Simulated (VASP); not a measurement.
Consider the following.

```
Ga2O3
1.0
    4.71385    -2.50323    -0.00416
    4.71385     2.50323    -0.00416
    3.38819     0.00000     4.12392
Ga O
4 6
Direct
  0.85587   0.85587   0.85587
  0.35587   0.35587   0.35587
  0.14413   0.14413   0.14413
  0.64413   0.64413   0.64413
  0.44717   0.05283   0.75000
  0.05283   0.75000   0.44717
  0.55283   0.94717   0.25000
  0.25000   0.55283   0.94717
  0.94717   0.25000   0.55283
  0.75000   0.44717   0.05283
```

The numbers are results of PBEsol GGA, VASP's PBE PAW potentials (set 64) (plane waves; VASP), not measurements. Run with 520 eV cut-off, Gaussian smearing of 0.050 eV, potentials Ga_d O.

Problem. Predict the band gap (along the path) with the smallest direct gap where there is one.

Solution. 
```json
{
  "band gap (along the path)": "2.66 eV",
  "smallest direct gap (along the path)": "2.92 eV"
}
```

The compound is Ga2O3 in the corundum structure, the metastable α form; monoclinic β is stable. It was relaxed first.
